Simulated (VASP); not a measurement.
The input files of a VASP run:

POSCAR:
```
Rh
1
    0.0000000000     1.9000000000     1.9000000000
    1.9000000000     0.0000000000     1.9000000000
    1.9000000000     1.9000000000     0.0000000000
Rh
2
Direct
  0.0000000000   0.0000000000   0.0000000000
  0.0500000000   0.0500000000   0.0500000000
```

INCAR:
```
SYSTEM = Rh
PREC = Accurate
ENCUT = 400
EDIFF = 1E-6
NELM = 40
ALGO = Normal
LREAL = .FALSE.
LASPH = .TRUE.
ISMEAR = 1
SIGMA = 0.1
GGA = PE
LMAXMIX = 4
LWAVE = .FALSE.
LCHARG = .FALSE.
ISIF = 2
```

KPOINTS:
```
Automatic mesh
0
Gamma
12 12 12
0 0 0
```

POTCAR, in this order: Rh_pv (PBE.64 set). Program: vasp_std.

### Question
Does this input run properly? What does VASP do?

### Answer
There is a fault: one atom is typed twice, on or next to the same site. The run ends without an error.

standard output:
```
 POSCAR found type information on POSCAR Rh
 POSCAR found :  1 types and       2 ions
 Reading from existing POTCAR
 Reading from existing POTCAR
 LDA part: xc-table for (Slater+PW92), standard interpolation

 -----------------------------------------------------------------------------
|                                                                             |
|           W    W    AA    RRRRR   N    N  II  N    N   GGGG   !!!           |
|           W    W   A  A   R    R  NN   N  II  NN   N  G    G  !!!           |
|           W    W  A    A  R    R  N N  N  II  N N  N  G       !!!           |
|           W WW W  AAAAAA  RRRRR   N  N N  II  N  N N  G  GGG   !            |
|           WW  WW  A    A  R   R   N   NN  II  N   NN  G    G                |
|           W    W  A    A  R    R  N    N  II  N    N   GGGG   !!!           |
|                                                                             |
|     The distance between some ions is very small. Please check the          |
|     nearest-neighbor list in the OUTCAR file.                               |
|     I HOPE YOU KNOW WHAT YOU ARE DOING!                                     |
|                                                                             |
 -----------------------------------------------------------------------------

 POSCAR, INCAR and KPOINTS ok, starting setup
 WAVECAR not read
 entering main loop
       N       E                     dE             d eps       ncg     rms          rms(c)
DAV:   1     0.561552991536E+04    0.56155E+04   -0.21582E+04  7550   0.273E+03
DAV:   2     0.528973453580E+04   -0.32580E+03   -0.31240E+03  7628   0.645E+02
DAV:   3     0.527725380438E+04   -0.12481E+02   -0.12330E+02  8169   0.124E+02
DAV:   4     0.527706457384E+04   -0.18923E+00   -0.18899E+00  7772   0.151E+01
DAV:   5     0.527706020922E+04   -0.43646E-02   -0.43644E-02  8550   0.228E+00    0.737E+02
DAV:   6     0.530598137887E+04    0.28921E+02   -0.45438E+01  7899   0.817E+01    0.290E+02
DAV:   7     0.530999332403E+04    0.40119E+01   -0.16116E+01  9486   0.489E+01    0.417E+01
DAV:   8     0.531040939998E+04    0.41608E+00   -0.27068E+00  8268   0.161E+01    0.173E+01
DAV:   9     0.531044121672E+04    0.31817E-01   -0.31581E-01  8325   0.664E+00    0.586E+00
DAV:  10     0.531044531476E+04    0.40980E-02   -0.20485E-02  8260   0.165E+00    0.709E-01
DAV:  11     0.531044539618E+04    0.81422E-04   -0.16648E-03  8795   0.461E-01    0.228E-01
DAV:  12     0.531044546911E+04    0.72930E-04   -0.35015E-04  7692   0.179E-01    0.138E-01
DAV:  13     0.531044547441E+04    0.52927E-05   -0.24495E-05  7721   0.522E-02    0.153E-02
DAV:  14     0.531044547655E+04    0.21482E-05   -0.70493E-07  4455   0.882E-03    0.962E-03
DAV:  15     0.531044547693E+04    0.37695E-06   -0.12488E-07  3921   0.406E-03
   1 F= 0.53104455E+04 E0= 0.53104453E+04  d E =0.446509E-03
```

**OUTCAR**
```
------------------------ aborting loop because EDIFF is reached ----------------------------------------
  FORCE on cell =-STRESS in cart. coord.  units (eV):
  Direction    XX          YY          ZZ          XY          YZ          ZX
  --------------------------------------------------------------------------------------
  Total     3205.3349881   3205.3349881   3205.3349881   3169.2411389   3169.2411389   3169.2411389
  in kB   374363.2492347 374363.2492347 374363.2492347 370147.7114744 370147.7114744 370147.7114744
  external PRESSURE =  374363.2492347 kB  Pullay stress =       0.0000000 kB
  volume of cell :       13.72
      direct lattice vectors                 reciprocal lattice vectors
     0.000000000  1.900000000  1.900000000    -0.263157895  0.263157895  0.263157895
     1.900000000  0.000000000  1.900000000     0.263157895 -0.263157895  0.263157895
     1.900000000  1.900000000  0.000000000     0.263157895  0.263157895 -0.263157895
 POSITION                                       TOTAL-FORCE (eV/Angst)
 -----------------------------------------------------------------------------------
      0.00000      0.00000      0.00000    -16698.528269 -16698.528269 -16698.528269
      0.19000      0.19000      0.19000     16698.528269  16698.528269  16698.528269
 -----------------------------------------------------------------------------------
    total drift:                                0.000041      0.000041      0.000041
  FREE ENERGIE OF THE ION-ELECTRON SYSTEM (eV)
  ---------------------------------------------------
  free  energy   TOTEN  =      5310.4454769319 eV

  energy  without entropy=     5310.4450304231  energy(sigma->0) =     5310.44532810
```
(Selected blocks of OUTCAR.)

To mend it, correct POSCAR.
File POSCAR:
```
Rh
1
    0.0000000000     1.9000000000     1.9000000000
    1.9000000000     0.0000000000     1.9000000000
    1.9000000000     1.9000000000     0.0000000000
Rh
1
Direct
  0.0000000000   0.0000000000   0.0000000000
```
The mended run (PBE GGA, plane waves, VASP's PBE PAW potentials (set 64)) converges, and its OSZICAR ends with
```
   1 F= -.72530696E+01 E0= -.72531532E+01  d E =0.250918E-03
```

The compound is Rh in the fcc structure. The cell was not relaxed at this level.
